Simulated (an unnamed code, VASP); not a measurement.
# P (blue phosphorene bilayer, AA'): VASP beside the unnamed code, part 2 of 2

One calculation is typed for both programs; each brings its own data sets. How far apart do they land? Of the first pair: The structure shown is the start of the unnamed-code relaxation below; VASP solves that cell, so the two are compared at the walk's first step.

VASP 6.6.1 and the unnamed code.

So far: The starting structure; the unnamed code: relaxation, PBE with D3(BJ); VASP: single point, PBE with D3(BJ), start cell, pair 1.

### 3. VASP: single point, PBE with D3(BJ), start cell, pair 1 (continued)

Level of this step: PBE with D3(BJ); plane waves and PAW (P) (VASP).

Numbers of over 12 decimals in the logs are rounded to 6 here.

Parts of OUTCAR (step 3):

```text
ion  position               nearest neighbor table
   1  0.667  0.333  0.433-   2 2.26   2 2.26   2 2.26
   2  0.333  0.667  0.462-   1 2.26   1 2.26   1 2.26
   3  0.333  0.667  0.538-   4 2.26   4 2.26   4 2.26
   4  0.667  0.333  0.567-   3 2.26   3 2.26   3 2.26

  LATTYP: Found a hexagonal cell.
 ALAT       =     3.2800000000
 C/A-ratio  =    12.9207317073

 Subroutine GETGRP returns: Found 12 space group operations
 (whereof 12 operations were pure point group operations)

The static configuration has the point symmetry D_3h.

 Found     19 irreducible k-points:

   k-points           NKPTS =     19   k-points in BZ     NKDIM =     19   number of bands    NBANDS=     16

   dimension x,y,z NGX =    24 NGY =   24 NGZ =  280
   dimension x,y,z NGXF=    48 NGYF=   48 NGZF=  560

   ENCUT  =  400.0 eV  29.40 Ry    5.42 a.u.   5.35  5.35 69.11*2*pi/ulx,y,z

   NELECT =      20.0000    total number of electrons

 k-points in reciprocal lattice and weights: Automatic mesh
   0.00000000  0.00000000  0.00000000       0.007
   0.08333333 -0.00000000  0.00000000       0.042
   0.16666667  0.00000000  0.00000000       0.042
   0.25000000  0.00000000  0.00000000       0.042
   0.33333333 -0.00000000  0.00000000       0.042
   0.41666667  0.00000000  0.00000000       0.042
   0.50000000  0.00000000  0.00000000       0.021
   0.08333333  0.08333333  0.00000000       0.042
   0.16666667  0.08333333  0.00000000       0.083
[...]
0.33333333  0.25000000  0.00000000       0.083
   0.33333333  0.33333333  0.00000000       0.014

 dipolmoment           0.000000      0.000000      0.000000 electrons x Angstroem

 average (electrostatic) potential at core
       1 -92.0582       2 -92.0428       3 -92.0428       4 -92.0582

 E-fermi :  -2.7091

 k-point     1 :       0.0000    0.0000    0.0000
  band No.  band energies     occupation
    ...
      6      -4.1489      2.00000
      7      -4.1489      2.00000
      8      -4.0889      2.00000
      9      -4.0889      2.00000
     10      -3.3065      1.99999
     11      -0.2332      0.00000
     12      -0.1742      0.00000
     13      -0.1742      0.00000
     14      -0.1055      0.00000
     15      -0.0274      0.00000
    ...

 k-point     2 :       0.0833   -0.0000    0.0000
  band No.  band energies     occupation
    ...
      6      -5.0104      2.00000
      7      -4.9642      2.00000
      8      -4.3979      2.00000
      9      -4.3363      2.00000
     10      -3.2508      1.99996
     11      -0.4986      0.00000
     12      -0.3250      0.00000
     13       0.1311      0.00000
     14       0.2956      0.00000
     15       0.6195      0.00000
    ...

 k-point     3 :       0.1667    0.0000    0.0000
  band No.  band energies     occupation
    ...
      6      -6.5216      2.00000
      7      -4.9733      2.00000
      8      -4.9351      2.00000
      9      -4.8709      2.00000
     10      -3.1501      1.99970
     11      -1.2084      0.00000
     12      -0.9523      0.00000
     13       0.7248      0.00000
     14       0.9592      0.00000
     15       1.5335      0.00000
    ...

 Edisp (eV)   -1.06358

  Total      -0.95376    -0.95376     1.75898    -0.00000     0.00000     0.00000
  in kB      -3.87000    -3.87000     7.13727    -0.00000     0.00000     0.00000
  external pressure =       -0.20 kB  Pullay stress =        0.00 kB

  energy-cutoff  :      400.00
  volume of cell :      394.86
      direct lattice vectors                 reciprocal lattice vectors
     3.280000000  0.000000000  0.000000000     0.304878049  0.176021444  0.000000000
    -1.640000000  2.840563000  0.000000000     0.000000000  0.352042887  0.000000000
     0.000000000  0.000000000 42.380000000     0.000000000  0.000000000  0.023596036

 POSITION                                       TOTAL-FORCE (eV/Angst)
 -----------------------------------------------------------------------------------
      1.64000      0.94685     18.35000         0.000000      0.000000     -0.014320
      0.00000      1.89371     19.59000        -0.000000      0.000000     -0.526405
      0.00000      1.89371     22.79000        -0.000000      0.000000      0.526405
      1.64000      0.94685     24.03000         0.000000     -0.000000      0.014320
 -----------------------------------------------------------------------------------
    total drift:                               -0.000000      0.000296      0.000000

  FREE ENERGIE OF THE ION-ELECTRON SYSTEM (eV)
  ---------------------------------------------------
  free  energy   TOTEN  =       -22.2745277568 eV

  energy  without entropy=      -22.2744575094  energy(sigma->0) =      -22.27449263

 vacuum level on the upper side and lower side of the slab         2.216         2.216

 total charge
# of ion       s       p       d       tot
------------------------------------------
    1        1.097   1.351   0.000   2.449
    2        1.104   1.357   0.000   2.461
    3        1.104   1.357   0.000   2.461
    4        1.097   1.351   0.000   2.449
--------------------------------------------------
tot          4.402   5.416   0.000   9.818

[... 3 further parts left out ...]
```

### 4. Comparison

Known differences besides the potentials themselves: the unnamed code cuts the interaction across the vacuum, VASP repeats the sheet with a dipole correction (LDIPOL); the cutoff is 420 eV in the unnamed code and 400 eV in VASP. Total energies have different zeros and are not compared.

Forces (eV/Å; atoms numbered as in POSCAR):

```tsv
atom	unnamed code x, y, z	VASP x, y, z
P1	0.000, 0.000, -0.099	0.000, 0.000, -0.014
P2	0.000, 0.000, -0.438	0.000, 0.000, -0.526
P3	0.000, 0.000, 0.438	0.000, 0.000, 0.526
P4	0.000, 0.000, 0.099	0.000, 0.000, 0.014
```

The forces differ by 50 meV/Å r.m.s., which is 23.2 % of the r.m.s. force of 0.215 eV/Å (both taken over all components). Where the cell holds vacuum, a pressure given here is an average over it and none of the material.

### 5. The unnamed code: relaxation, PBE with D3(BJ)

This run makes the geometry at which the two programs are then compared.

The structure compared here is the end of the unnamed-code relaxation.

This is the run of step 2 again, met here at its other cell.

### 6. VASP: single point, PBE with D3(BJ), relaxed cell, pair 2

The same cell, functional, mesh and smearing now go to VASP, with its own data sets.

The input, INCAR:

```
SYSTEM = P
PREC = Accurate
ENCUT = 400
EDIFF = 1E-06
NELM = 120
ISMEAR = -1
SIGMA = 0.05
LREAL = .FALSE.
ALGO = Normal
GGA = PE
IVDW = 12
NBANDS = 16
LORBIT = 11
LWAVE = .FALSE.
LCHARG = .FALSE.
ISIF = 2
LDIPOL = .TRUE.
IDIPOL = 3
DIPOL = 0.5 0.5 0.5
LVHAR = .TRUE.
LASPH = .TRUE.
GGA_COMPAT = .FALSE.
EFERMI = MIDGAP
NELMDL = -8
```

The input, POSCAR:

```
P
1.0
    3.2504176621      0.0000000000      0.0000000000
   -1.6252088310      2.8149442683      0.0000000000
    0.0000000000      0.0000000000     42.3799999985
P
4
Direct
    0.6666666667      0.3333333333      0.4243443609
    0.3333333334      0.6666666666      0.4537499940
    0.3333333334      0.6666666666      0.5462500060
    0.6666666667      0.3333333333      0.5756556391
```

The input, KPOINTS:

```
Automatic mesh
0
Gamma
12 12 1
0 0 0
```

The projector-augmented-wave data sets are P (PBE family, release 64).

Command:

```bash
$ mpirun -np 1 vasp_std
```

Output:

```text
[... set-up lines as in an earlier step ...]
 entering main loop
       N       E                     dE             d eps       ncg     rms          rms(c)
DAV:   1     0.132650128278E+03    0.13265E+03   -0.54755E+03   608   0.698E+02
DAV:   2    -0.645926898142E+01   -0.13911E+03   -0.12800E+03   976   0.140E+02
DAV:   3    -0.213372690734E+02   -0.14878E+02   -0.14805E+02   824   0.593E+01
DAV:   4    -0.216263919414E+02   -0.28912E+00   -0.28845E+00   928   0.106E+01
[...]
DAV:  23    -0.214293550541E+02   -0.21326E-05   -0.35124E-08   512   0.553E-04    0.414E-04
DAV:  24    -0.214293564663E+02   -0.14122E-05   -0.20036E-08   504   0.414E-04    0.105E-04
DAV:  25    -0.214293569393E+02   -0.47301E-06   -0.47493E-09   416   0.229E-04
   1 F= -.22420420E+02 E0= -.22420420E+02  d E =-.546938E-07
```

Parts of OUTCAR (step 6):

```text
 Edisp (eV)   -0.99106

  Total      -0.16166    -0.16166    -0.22259    -0.00000    -0.00000     0.00000
  in kB      -0.66795    -0.66795    -0.91968    -0.00000    -0.00000     0.00000
  external pressure =       -0.75 kB  Pullay stress =        0.00 kB

 POSITION                                       TOTAL-FORCE (eV/Angst)
 -----------------------------------------------------------------------------------
      1.62521      0.93831     17.98371        -0.000000      0.000000      0.087789
      0.00000      1.87663     19.22992         0.000000     -0.000000     -0.088356
      0.00000      1.87663     23.15008         0.000000     -0.000000      0.088356
      1.62521      0.93831     24.39629        -0.000000      0.000000     -0.087789
 -----------------------------------------------------------------------------------
    total drift:                               -0.000000      0.000000      0.000000

  FREE ENERGIE OF THE ION-ELECTRON SYSTEM (eV)
  ---------------------------------------------------
  free  energy   TOTEN  =       -22.4204201633 eV

  energy  without entropy=      -22.4204201086  energy(sigma->0) =      -22.42042014

[... 1 part as in an earlier step ...]

[... 2 further parts left out ...]
[key lines of the parts left out:]
E-fermi :  -2.8395
```

### 7. Side by side

Both answers:

```tsv
quantity	unnamed code	VASP	difference
gap on the k mesh (eV)	1.522	1.563	-0.040
```

Forces (eV/Å; atoms numbered as in POSCAR):

```tsv
atom	unnamed code x, y, z	VASP x, y, z
P1	0.000, 0.000, -0.002	0.000, 0.000, 0.088
P2	0.000, 0.000, 0.001	0.000, 0.000, -0.088
P3	0.000, 0.000, -0.001	0.000, 0.000, 0.088
P4	0.000, 0.000, 0.002	0.000, 0.000, -0.088
```

The forces differ by 52 meV/Å r.m.s., where the r.m.s. force is 0.001 eV/Å in the unnamed code and 0.051 eV/Å in VASP: the atoms lie near their places of rest in the unnamed code, so a percentage would say little (all taken over all components). A gap on the mesh is an upper bound, since the band edges may lie between its points. Where the cell holds vacuum, a pressure given here is an average over it and none of the material.

### 8. Summary of results

| Item | Value |
| --- | --- |
| r.m.s. force difference (single point, PBE with D3(BJ), start cell, pair 1) | 23 % of the r.m.s. force |
| r.m.s. force difference (single point, PBE with D3(BJ), relaxed cell, pair 2) | 52 meV/Å |
| difference in gap on the k mesh (single point, PBE with D3(BJ), relaxed cell, pair 2) | -0.040 eV |

**Reading.** The r.m.s. force difference is 23 % of the r.m.s. force (single point, PBE with D3(BJ), start cell, pair 1), beyond the 3 % picked in this series as the mark of a large difference. What causes the difference of the single point, PBE with D3(BJ), start cell, pair 1 pair stays open here. What causes the difference of the single point, PBE with D3(BJ), relaxed cell, pair 2 pair stays open here. Such differences can come from data sets, numerical settings and the points named under the comparisons, not from the functional's error against experiment.

[Lines on the potential files, build, host, timing and source positions are cut from VASP's logs without a mark.]

[Logs are printed without paths, hosts, clocks, repeated set-up lines and the standing remarks that a program may print on its own settings, such as how far it seeks lower states.]

[Hosts, paths, dates, database ids (printed as entryN), source tags and the programs' standing remarks are cut or masked in the printed files.]

[VASP runs that did not converge can be left out without a line of their own.]
